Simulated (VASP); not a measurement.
These are PBE GGA with D3 dispersion (Becke-Johnson damping), VASP's PBE PAW potentials (set 64) (plane waves; VASP) values and carry that method's errors.

A VASP calculation is set up with these files.

File KPOINTS:
```
Automatic mesh
0
Gamma
 5 5 1
0 0 0
```

POSCAR:
```
MoS2 on Ru
1
    5.4732800000     0.0000000000     0.0000000000
   -2.7366400000     4.7400000000     0.0000000000
    0.0000000000     0.0000000000    27.4934000000
Ru Mo S
16 3 6
Direct
  0.3351193942   0.1652859500   0.2868500114
  0.3347711834   0.1637826102   0.4379299064
  0.1671831753   0.3323958144   0.3606636770
  0.1826673370   0.3328704582   0.5125225195
  0.3333330000   0.6666670000   0.2864375485
  0.3333330000   0.6666670000   0.4372134876
  0.1652136391   0.8328168247   0.3606636770
  0.1502041212   0.8173326630   0.5125225195
  0.8347140500   0.1698344442   0.2868500114
  0.8362173898   0.1709895733   0.4379299064
  0.6666670000   0.3333330000   0.3602322555
  0.6666670000   0.3333330000   0.5117289217
  0.8301655558   0.6648806058   0.2868500114
  0.8290104267   0.6652288166   0.4379299064
  0.6676041856   0.8347863609   0.3606636770
  0.6671295418   0.8497958788   0.5125225195
  0.3330128548   0.0003717720   0.6524780341
  0.6673589172   0.6669871452   0.6524780341
  0.9996282280   0.3326410828   0.6524780341
  0.3335457601   0.3337673027   0.7094004488
  0.3310748723   0.3341280737   0.5943589984
  0.6662326973   0.9997784573   0.7094004488
  0.6658719263   0.9969467986   0.5943589984
  0.0002215427   0.6664542399   0.7094004488
  0.0030532014   0.6689251277   0.5943589984
```

### INCAR
```
SYSTEM = MoS2 on Ru
PREC = Normal; ENCUT = 350; LREAL = Auto
LASPH = .TRUE.; SYMPREC = 1E-4
EDIFF = 1E-5; NELM = 100; NELMIN = 4
ALGO = Normal; LMAXMIX = 4
ISMEAR = 1; SIGMA = 0.1
GGA = PE; IVDW = 12
IBRION = 2; NSW = 120; ISIF = 2
EDIFFG = -0.03
LWAVE = .TRUE.; LCHARG = .FALSE.
DIPOL = 0.5 0.5 0.5
LDIPOL = .TRUE.; IDIPOL = 3
```

POTCAR, in this order: Ru Mo S (PBE.64 set). Program: vasp_std.

What VASP printed:

File OSZICAR:
```
...
DAV:   2    -0.206139270555E+03   -0.31761E-04   -0.24098E-04  1516   0.501E-02    0.328E-02
DAV:   3    -0.206139814038E+03   -0.54348E-03   -0.25319E-03  1716   0.187E-01    0.170E-01
DAV:   4    -0.206139251295E+03    0.56274E-03   -0.16677E-03  1495   0.151E-01    0.144E-02
DAV:   5    -0.206139255377E+03   -0.40821E-05   -0.40601E-05  1068   0.214E-02
   3 F= -.21821432E+03 E0= -.21821619E+03  d E =-.235149E-02
       N       E                     dE             d eps       ncg     rms          rms(c)
DAV:   1    -0.206135385129E+03    0.38662E-02   -0.52900E-01  1090   0.181E+00    0.185E-01
DAV:   2    -0.206138999437E+03   -0.36143E-02   -0.18666E-02  1532   0.495E-01    0.406E-01
DAV:   3    -0.206138804440E+03    0.19500E-03   -0.35879E-02  1700   0.716E-01    0.389E-01
DAV:   4    -0.206136322697E+03    0.24817E-02   -0.12417E-02  1831   0.416E-01    0.152E-01
DAV:   5    -0.206136043212E+03    0.27948E-03   -0.20286E-03  1588   0.190E-01    0.973E-02
DAV:   6    -0.206136136441E+03   -0.93228E-04   -0.11747E-03  1588   0.121E-01    0.112E-01
DAV:   7    -0.206135942933E+03    0.19351E-03   -0.90387E-04  1604   0.118E-01    0.317E-02
DAV:   8    -0.206135966773E+03   -0.23840E-04   -0.19314E-04  1532   0.488E-02    0.366E-02
DAV:   9    -0.206135946728E+03    0.20045E-04   -0.12834E-04  1452   0.476E-02    0.105E-02
DAV:  10    -0.206135946881E+03   -0.15322E-06   -0.15400E-05   812   0.157E-02
   4 F= -.21821626E+03 E0= -.21821817E+03  d E =-.194391E-02
       N       E                     dE             d eps       ncg     rms          rms(c)
DAV:   1    -0.206131114354E+03    0.48324E-02   -0.46826E-01  1090   0.170E+00    0.176E-01
DAV:   2    -0.206134941218E+03   -0.38269E-02   -0.18576E-02  1540   0.499E-01    0.421E-01
DAV:   3    -0.206133878010E+03    0.10632E-02   -0.33857E-02  1692   0.696E-01    0.346E-01
DAV:   4    -0.206132000503E+03    0.18775E-02   -0.10523E-02  1823   0.382E-01    0.151E-01
DAV:   5    -0.206131698426E+03    0.30208E-03   -0.19210E-03  1580   0.183E-01    0.887E-02
DAV:   6    -0.206131782949E+03   -0.84523E-04   -0.10076E-03  1580   0.112E-01    0.103E-01
DAV:   7    -0.206131618431E+03    0.16452E-03   -0.76189E-04  1604   0.108E-01    0.295E-02
DAV:   8    -0.206131638752E+03   -0.20321E-04   -0.16117E-04  1516   0.441E-02    0.336E-02
DAV:   9    -0.206131621959E+03    0.16793E-04   -0.10903E-04  1420   0.435E-02    0.955E-03
DAV:  10    -0.206131621911E+03    0.48043E-07   -0.12502E-05   788   0.143E-02
   5 F= -.21821688E+03 E0= -.21821884E+03  d E =-.256624E-02
       N       E                     dE             d eps       ncg     rms          rms(c)
DAV:   1    -0.206127035398E+03    0.45866E-02   -0.37740E-01  1090   0.150E+00    0.272E-01
DAV:   2    -0.206135167036E+03   -0.81316E-02   -0.34191E-02  1692   0.689E-01    0.617E-01
DAV:   3    -0.206131414652E+03    0.37524E-02   -0.71718E-02  1684   0.101E+00    0.452E-01
DAV:   4    -0.206128387953E+03    0.30267E-02   -0.15563E-02  1746   0.462E-01    0.218E-01
DAV:   5    -0.206127757534E+03    0.63042E-03   -0.29212E-03  1548   0.222E-01    0.113E-01
DAV:   6    -0.206127740109E+03    0.17425E-04   -0.77800E-04  1551   0.103E-01    0.922E-02
DAV:   7    -0.206127672137E+03    0.67972E-04   -0.38185E-04  1532   0.818E-02    0.490E-02
DAV:   8    -0.206127694867E+03   -0.22730E-04   -0.20165E-04  1516   0.561E-02    0.434E-02
DAV:   9    -0.206127668113E+03    0.26754E-04   -0.11819E-04  1434   0.438E-02    0.149E-02
DAV:  10    -0.206127668512E+03   -0.39905E-06   -0.27153E-05   860   0.205E-02
   6 F= -.21821853E+03 E0= -.21822057E+03  d E =-.164922E-02
       N       E                     dE             d eps       ncg     rms          rms(c)
DAV:   1    -0.206110818397E+03    0.16850E-01   -0.25074E+00  1090   0.386E+00    0.727E-01
DAV:   2    -0.206159488842E+03   -0.48670E-01   -0.20786E-01  1668   0.170E+00    0.150E+00
DAV:   3    -0.206149152438E+03    0.10336E-01   -0.52156E-01  1716   0.268E+00    0.136E+00
DAV:   4    -0.206120614508E+03    0.28538E-01   -0.14896E-01  1826   0.141E+00    0.589E-01
DAV:   5    -0.206115461305E+03    0.51532E-02   -0.22819E-02  1564   0.631E-01    0.283E-01
DAV:   6    -0.206115651789E+03   -0.19048E-03   -0.57383E-03  1564   0.267E-01    0.268E-01
DAV:   7    -0.206114968898E+03    0.68289E-03   -0.31268E-03  1554   0.236E-01    0.127E-01
DAV:   8    -0.206115082084E+03   -0.11319E-03   -0.10668E-03  1500   0.113E-01    0.105E-01
DAV:   9    -0.206114944151E+03    0.13793E-03   -0.77746E-04  1500   0.109E-01    0.347E-02
DAV:  10    -0.206114941035E+03    0.31156E-05   -0.16389E-04  1564   0.433E-02    0.283E-02
DAV:  11    -0.206114935456E+03    0.55794E-05   -0.48239E-05  1180   0.275E-02
   7 F= -.21822026E+03 E0= -.21822243E+03  d E =-.338301E-02
       N       E                     dE             d eps       ncg     rms          rms(c)
DAV:   1    -0.206110046826E+03    0.48942E-02   -0.44895E-01  1090   0.165E+00    0.270E-01
DAV:   2    -0.206115575128E+03   -0.55283E-02   -0.26996E-02  1628   0.588E-01    0.497E-01
DAV:   3    -0.206117514891E+03   -0.19398E-02   -0.75352E-02  1724   0.102E+00    0.599E-01
DAV:   4    -0.206111284963E+03    0.62299E-02   -0.20925E-02  1895   0.553E-01    0.199E-01
DAV:   5    -0.206110850115E+03    0.43485E-03   -0.24694E-03  1572   0.202E-01    0.116E-01
DAV:   6    -0.206110818941E+03    0.31174E-04   -0.91416E-04  1556   0.114E-01    0.944E-02
DAV:   7    -0.206110723087E+03    0.95854E-04   -0.40360E-04  1556   0.847E-02    0.480E-02
DAV:   8    -0.206110753904E+03   -0.30817E-04   -0.20618E-04  1548   0.532E-02    0.535E-02
DAV:   9    -0.206110722019E+03    0.31885E-04   -0.15217E-04  1468   0.469E-02    0.241E-02
DAV:  10    -0.206110713319E+03    0.86997E-05   -0.42573E-05   892   0.255E-02
   8 F= -.21822133E+03 E0= -.21822347E+03  d E =-.106659E-02
       N       E                     dE             d eps       ncg     rms          rms(c)
DAV:   1    -0.206107277548E+03    0.34445E-02   -0.17874E-01  1090   0.104E+00    0.165E-01
DAV:   2    -0.206110162470E+03   -0.28849E-02   -0.13202E-02  1644   0.416E-01    0.365E-01
DAV:   3    -0.206109322378E+03    0.84009E-03   -0.28475E-02  1716   0.631E-01    0.309E-01
DAV:   4    -0.206107778153E+03    0.15442E-02   -0.57579E-03  1807   0.295E-01    0.131E-01
DAV:   5    -0.206107588513E+03    0.18964E-03   -0.10018E-03  1548   0.128E-01    0.744E-02
DAV:   6    -0.206107575920E+03    0.12593E-04   -0.34644E-04  1554   0.710E-02    0.602E-02
DAV:   7    -0.206107540465E+03    0.35455E-04   -0.15456E-04  1484   0.521E-02    0.332E-02
DAV:   8    -0.206107557574E+03   -0.17109E-04   -0.10483E-04  1412   0.388E-02    0.393E-02
DAV:   9    -0.206107539890E+03    0.17684E-04   -0.75191E-05  1292   0.345E-02    0.173E-02
DAV:  10    -0.206107535586E+03    0.43046E-05   -0.20926E-05   860   0.184E-02
   9 F= -.21822149E+03 E0= -.21822361E+03  d E =-.122900E-02
       N       E                     dE             d eps       ncg     rms          rms(c)
DAV:   1    -0.206105751351E+03    0.17885E-02   -0.17793E-01  1090   0.103E+00    0.166E-01
DAV:   2    -0.206109907751E+03   -0.41564E-02   -0.18690E-02  1708   0.494E-01    0.448E-01
DAV:   3    -0.206107072723E+03    0.28350E-02   -0.29193E-02  1708   0.640E-01    0.239E-01
DAV:   4    -0.206106401304E+03    0.67142E-03   -0.51327E-03  1631   0.292E-01    0.155E-01
DAV:   5    -0.206106070336E+03    0.33097E-03   -0.15484E-03  1556   0.160E-01    0.652E-02
DAV:   6    -0.206106093090E+03   -0.22754E-04   -0.35837E-04  1564   0.776E-02    0.670E-02
DAV:   7    -0.206106037880E+03    0.55210E-04   -0.20241E-04  1479   0.608E-02    0.291E-02
DAV:   8    -0.206106051740E+03   -0.13860E-04   -0.15265E-04  1476   0.436E-02    0.298E-02
DAV:   9    -0.206106034858E+03    0.16882E-04   -0.11494E-04  1292   0.436E-02    0.103E-02
DAV:  10    -0.206106034373E+03    0.48447E-06   -0.12083E-05   759   0.127E-02
  10 F= -.21822191E+03 E0= -.21822418E+03  d E =-.420867E-03
```

File OUTCAR:
```
------------------------ aborting loop because EDIFF is reached ----------------------------------------
 Edisp (eV)  -12.11588
  FORCE on cell =-STRESS in cart. coord.  units (eV):
  Direction    XX          YY          ZZ          XY          YZ          ZX
  --------------------------------------------------------------------------------------
  Total     -18.52915   -18.52916    -0.61006     0.00000     0.00000     0.00000
  in kB     -41.62093   -41.62093    -1.37033     0.00000     0.00000     0.00000
  external pressure =      -28.20 kB  Pullay stress =        0.00 kB
  volume of cell :      713.27
      direct lattice vectors                 reciprocal lattice vectors
     5.473280000  0.000000000  0.000000000     0.182705800  0.105485232  0.000000000
    -2.736640000  4.740000000  0.000000000     0.000000000  0.210970464  0.000000000
     0.000000000  0.000000000 27.493400000     0.000000000  0.000000000  0.036372366
 POSITION                                       TOTAL-FORCE (eV/Angst)
 -----------------------------------------------------------------------------------
      1.37461      0.79266      7.90603         0.010246     -0.010192     -0.007948
      1.38261      0.77944     12.04993         0.000338     -0.004264      0.008659
      0.00134      1.57655      9.93426         0.009332      0.002614     -0.004004
      0.07870      1.57868     14.09467        -0.003172      0.005048     -0.001813
     -0.00000      3.16000      7.89516         0.000000     -0.000000      0.017932
     -0.00000      3.16000     12.03428         0.000000     -0.000000      0.002221
     -1.37197      3.95057      9.93426        -0.002402     -0.009389     -0.004004
     -1.40880      3.88250     14.09467         0.005958      0.000223     -0.001813
      4.09951      0.79413      7.90603         0.003703      0.013970     -0.007948
      4.10695      0.80766     12.04993         0.003523      0.002425      0.008659
      2.73664      1.58000      9.92591         0.000000     -0.000000     -0.010572
      2.73664      1.58000     14.08385         0.000000     -0.000000      0.020561
      2.73579      3.15322      7.90603        -0.013950     -0.003777     -0.007948
      2.72035      3.15290     12.04993        -0.003861      0.001839      0.008659
      1.37064      3.95288      9.93426        -0.006930      0.006775     -0.004004
      1.33011      4.01881     14.09467        -0.002785     -0.005271     -0.001813
      1.82202      0.00225     17.91539        -0.000181     -0.000315     -0.005814
      1.82758      3.16096     17.91539        -0.000183      0.000314     -0.005814
      4.56032      1.57679     17.91539         0.000364      0.000001     -0.005814
      0.91060      1.58258     19.47672         0.005024     -0.000102      0.002561
      0.89992      1.58371     16.31667         0.010635     -0.002159     -0.001688
      0.91079      4.73731     19.47672        -0.002424      0.004402      0.002561
      0.91515      4.72750     16.31667        -0.003448      0.010290     -0.001688
     -1.82138      3.16011     19.47672        -0.002600     -0.004300      0.002561
     -1.81507      3.16879     16.31667        -0.007187     -0.008131     -0.001688
 -----------------------------------------------------------------------------------
    total drift:                               -0.000015      0.000027     -0.005799
  FREE ENERGIE OF THE ION-ELECTRON SYSTEM (eV)
  ---------------------------------------------------
  free  energy   TOTEN  =      -218.2219147004 eV

  energy  without entropy=     -218.2287207560  energy(sigma->0) =     -218.22418339

 reached required accuracy - stopping structural energy minimisation
```
(Selected blocks of OUTCAR.)

**CONTCAR**
```
MoS2 on Ru
   1.00000000000000
     5.4732799999999999    0.0000000000000000    0.0000000000000000
    -2.7366400000000000    4.7400000000000002    0.0000000000000000
     0.0000000000000000    0.0000000000000000   27.4934000000000012
  Ru              Mo              S
    16     3     6
Direct
     0.3347636067649654    0.1672275585692140    0.2875608948697960
     0.3348311555833913    0.1644396227592258    0.4382843262318545
     0.1665470637309745    0.3326048319512366    0.3613325903671324
     0.1809072280180381    0.3330558187696401    0.5126565725423009
     0.3333330000000032    0.6666669999999968    0.2871657109605539
     0.3333330000000032    0.6666669999999968    0.4377150675224352
     0.1660587682202667    0.8334529362690254    0.3613325903671324
     0.1521495907515994    0.8190927719819618    0.5126565725423009
     0.8327724414307859    0.1675370481957489    0.2875608948697960
     0.8355603772407741    0.1703925329241648    0.4382843262318545
     0.6666669999999968    0.3333330000000032    0.3610289393254183
     0.6666669999999968    0.3333330000000032    0.5122630465347747
     0.8324629518042512    0.6652363932350348    0.2875608948697960
     0.8296074670758353    0.6651688444166086    0.4382843262318545
     0.6673951680487634    0.8339412317797333    0.3613325903671324
     0.6669441812303600    0.8478504092484005    0.5126565725423009
     0.3331302956945941    0.0004750173868342    0.6516251681634171
     0.6673447216922401    0.6668697043054059    0.6516251681634171
     0.9995249826131658    0.3326552783077598    0.6516251681634171
     0.3333096372906468    0.3338772424359826    0.7084145184010890
     0.3314787546176893    0.3341153993803349    0.5934760080100074
     0.6661227575640172    0.9994323947546624    0.7084145184010890
     0.6658846006196649    0.9973633552373543    0.5934760080100074
     0.0005676052453375    0.6666903627093529    0.7084145184010890
     0.0026366447626455    0.6685212453823106    0.5934760080100074
```

**OUTCAR**
```
 val. band max:        3.0477582629   @ k =   0.0000   0.0000   0.0000

 cond. band min:       3.0672432515   @ k =   0.0000   0.0000   0.0000


 Fermi energy:         3.0520069157

 k-point     1 :       0.0000    0.0000    0.0000
  band No.  band energies     occupation
      1     -12.7398      2.00000
      2     -11.4046      2.00000
      3     -10.7971      2.00000
      4     -10.7971      2.00000
      5     -10.0576      2.00000
      6     -10.0576      2.00000
      7      -4.8630      2.00000
      8      -4.2318      2.00000
      9      -3.9783      2.00000
     10      -3.9560      2.00000
     11      -3.4587      2.00000
     12      -3.4587      2.00000
     13      -3.4213      2.00000
     14      -3.4213      2.00000
     15      -3.1862      2.00000
     16      -2.9994      2.00000
     17      -2.9865      2.00000
     18      -2.9865      2.00000
     19      -2.9681      2.00000
     20      -2.9027      2.00000
     21      -2.8498      2.00000
     22      -2.8435      2.00000
     23      -2.8435      2.00000
     24      -2.6765      2.00000
     25      -2.6765      2.00000
     26      -2.6190      2.00000
     27      -2.5830      2.00000
     28      -2.4872      2.00000
     29      -2.0615      2.00000
     30      -2.0615      2.00000
     31      -2.0107      2.00000
     32      -1.6957      2.00000
     33      -1.6957      2.00000
     34      -1.5004      2.00000
     35      -1.3832      2.00000
     36      -1.3832      2.00000
     37      -1.3830      2.00000
     38      -1.2248      2.00000
     39      -1.2248      2.00000
     40      -1.0055      2.00000
     41      -0.8950      2.00000
     42      -0.8950      2.00000
     43      -0.7400      2.00000
     44      -0.7400      2.00000
     45      -0.6308      2.00000
     46      -0.4743      2.00000
     47      -0.4743      2.00000
     48       0.0592      2.00000
     49       0.0592      2.00000
     50       0.0630      2.00000
     51       0.1031      2.00000
...
```

The cell is a stack of two materials on one in-plane lattice.
